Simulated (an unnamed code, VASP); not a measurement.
# Te2PtWS2 (1T-PtS2 under 2H-WTe2, AC) in two plane-wave programs, part 2 of 2

Wanted: the spread between two codes on one cell, functional and k mesh. Of the first pair: The structure shown is the start of the unnamed-code relaxation below; VASP solves that cell, so the two are compared at the walk's first step.

VASP 6.6.1 and the unnamed code.

So far: The structure; the unnamed code: relaxation, PBE with D3(BJ); VASP: single point, PBE with D3(BJ), start cell, pair 1.

### 4. Side by side

Known differences besides the potentials themselves: the unnamed code cuts the interaction across the vacuum, VASP repeats the sheet with a dipole correction (LDIPOL); the data sets hold 76 valence electrons in the unnamed code (on its default PAW (the set named soft_2) files) and 40 in VASP; the cutoff is 420 eV in the unnamed code and 520 eV in VASP. Total energies have different zeros and are not compared.

Forces (eV/Å; atoms numbered as in POSCAR):

```csv
atom,"unnamed code x, y, z","VASP x, y, z"
S1,"0.000, 0.000, -3.192","0.000, 0.000, -3.149"
S2,"0.000, 0.000, 3.187","0.000, 0.000, 3.144"
Pt3,"0.000, 0.000, 0.044","0.000, 0.000, 0.043"
Te4,"0.000, 0.000, 2.109","0.000, 0.000, 2.184"
Te5,"0.000, 0.000, -2.124","0.000, 0.000, -2.198"
W6,"0.000, 0.000, -0.024","0.000, 0.000, -0.024"
```

The forces differ by 29 meV/Å r.m.s., which is 2.2 % of the r.m.s. force of 1.278 eV/Å (both taken over all components). Where the cell holds vacuum, a pressure given here is an average over it and none of the material.

### 5. The unnamed code: relaxation, PBE with D3(BJ)

This run makes the geometry at which the two programs are then compared.

The structure compared here is the end of the unnamed-code relaxation.

This is the run of step 2 again, met here at its other cell.

### 6. VASP: single point, PBE with D3(BJ), relaxed cell, pair 2

The same cell, functional, mesh and smearing now go to VASP, with its own data sets.

INCAR reads:

```
SYSTEM = Te2PtWS2
PREC = Accurate
ENCUT = 520
EDIFF = 1E-06
NELM = 120
ISMEAR = -1
SIGMA = 0.05
LREAL = .FALSE.
ALGO = Normal
GGA = PE
IVDW = 12
NBANDS = 26
LASPH = .TRUE.
LORBIT = 11
LWAVE = .FALSE.
LCHARG = .FALSE.
ISIF = 2
LDIPOL = .TRUE.
IDIPOL = 3
DIPOL = 0.5 0.5 0.49
LVHAR = .TRUE.
GGA_COMPAT = .FALSE.
EFERMI = MIDGAP
NELMDL = -8
KPAR = 2
```

POSCAR reads:

```
Te2PtWS2
1.0
    3.5291457696      0.0000000000      0.0000000000
   -1.7645728848      3.0563298901      0.0000000000
    0.0000000000      0.0000000000     49.2477182345
S Pt Te W
2 1 2 1
Direct
    0.6666666667      0.3333333333      0.4031126468
    0.3333333333      0.6666666667      0.4538215459
    0.0000000000      0.0000000000      0.4285049177
    0.0000000000      0.0000000000      0.5146944794
    0.0000000000      0.0000000000      0.5883795410
    0.6666666667      0.3333333333      0.5514979341
```

KPOINTS reads:

```
Automatic mesh
0
Gamma
12 12 1
0 0 0
```

Potentials, in the order of the species: S, Pt, Te and W (PBE family, release 64).

The run is started by

```sh
$ mpirun -np 2 vasp_std
```

Numbers of over 12 decimals in the logs are rounded to 6 here.

Log:

```text
[... set-up lines as in an earlier step ...]
 entering main loop
       N       E                     dE             d eps       ncg     rms          rms(c)
DAV:   1     0.318390657093E+03    0.31839E+03   -0.12662E+04  1004   0.110E+03
DAV:   2     0.941056529724E+01   -0.30898E+03   -0.29903E+03  1542   0.197E+02
DAV:   3    -0.354985781910E+02   -0.44909E+02   -0.44569E+02  1254   0.870E+01
DAV:   4    -0.369101393584E+02   -0.14116E+01   -0.14005E+01  1402   0.183E+01
[...]
DAV:  28    -0.348586810286E+02   -0.20710E-05   -0.21293E-08   612   0.472E-04    0.372E-04
DAV:  29    -0.348586826981E+02   -0.16696E-05   -0.38232E-08   664   0.378E-04    0.218E-04
DAV:  30    -0.348586830842E+02   -0.38609E-06   -0.67106E-09   602   0.264E-04
   1 F= -.37255259E+02 E0= -.37255062E+02  d E =-.393291E-03
```

OUTCAR, selected parts (step 6):

```text
 Edisp (eV)   -2.39658

  Total      -0.41012    -0.41012    -0.38710     0.00000     0.00000    -0.00000
  in kB      -1.23699    -1.23699    -1.16755     0.00000     0.00000    -0.00000
  external pressure =       -1.21 kB  Pullay stress =        0.00 kB

 POSITION                                       TOTAL-FORCE (eV/Angst)
 -----------------------------------------------------------------------------------
      1.76457      1.01878     19.85238         0.000000      0.000000      0.039451
     -0.00000      2.03755     22.34968         0.000000      0.000000     -0.038189
      0.00000      0.00000     21.10289         0.000000      0.000000     -0.001755
      0.00000      0.00000     25.34753        -0.000000      0.000000      0.070089
      0.00000      0.00000     28.97635        -0.000000     -0.000000     -0.069659
      1.76457      1.01878     27.16001        -0.000000      0.000000      0.000063
 -----------------------------------------------------------------------------------
    total drift:                                0.000000     -0.000000      0.000284

  FREE ENERGIE OF THE ION-ELECTRON SYSTEM (eV)
  ---------------------------------------------------
  free  energy   TOTEN  =       -37.2552589679 eV

  energy  without entropy=      -37.2548656772  energy(sigma->0) =      -37.25506232

[... 1 part as in an earlier step ...]

[... 2 further parts left out ...]
[key lines of the parts left out:]
E-fermi :  -1.7057
```

### 7. Side by side

What differs besides the data sets and the points named for the pairs above, as far as they apply: the data sets hold 76 valence electrons in the unnamed code (on its default PAW (the set named soft_2) files) and 40 in VASP. Total energies have different zeros and are not compared.

Compared:

```csv
quantity,unnamed code,VASP,difference
gap on the k mesh (eV),0.462,0.477,-0.016
```

Forces (eV/Å; atoms numbered as in POSCAR):

```csv
atom,"unnamed code x, y, z","VASP x, y, z"
S1,"0.000, 0.000, -0.001","0.000, 0.000, 0.039"
S2,"0.000, 0.000, 0.000","0.000, 0.000, -0.038"
Pt3,"0.000, 0.000, 0.000","0.000, 0.000, -0.002"
Te4,"0.000, 0.000, 0.000","0.000, 0.000, 0.070"
Te5,"0.000, 0.000, 0.001","0.000, 0.000, -0.070"
W6,"0.000, 0.000, 0.000","0.000, 0.000, 0.000"
```

The forces differ by 27 meV/Å r.m.s., where the r.m.s. force is 0.000 eV/Å in the unnamed code and 0.027 eV/Å in VASP: the atoms lie near their places of rest in the unnamed code, so a percentage would say little (all taken over all components). A gap on the mesh is an upper bound, since the band edges may lie between its points; neither run holds spin-orbit coupling, which can move the band edges of a compound of Pt. Where the cell holds vacuum, a pressure given here is an average over it and none of the material.

### 8. What came out

```json
{
 "r.m.s. force difference (single point, PBE with D3(BJ), start cell, pair 1)": "2.2 % of the r.m.s. force",
 "r.m.s. force difference (single point, PBE with D3(BJ), relaxed cell, pair 2)": "27 meV/Å"
}
```

The r.m.s. force difference is 27 meV/Å (single point, PBE with D3(BJ), relaxed cell, pair 2), beyond the 12 meV/Å picked in this series as the mark of a large difference. The data sets hold unlike numbers of valence electrons (76 in the unnamed code and 40 in VASP), so part of the differences may come from the potentials. What causes the difference of the single point, PBE with D3(BJ), relaxed cell, pair 2 pair stays open here. Such differences can come from data sets, numerical settings and the points named under the comparisons, not from the functional's error against experiment.

[Lines on the potential files, build, host, timing and source positions are cut from VASP's logs without a mark.]

[Logs are printed without paths, hosts, clocks, repeated set-up lines and the standing remarks that a program may print on its own settings, such as how far it seeks lower states.]

[Hosts, paths, dates, database ids (printed as entryN), source tags and the programs' standing remarks are cut or masked in the printed files.]

[VASP runs that did not converge can be left out without a line of their own.]
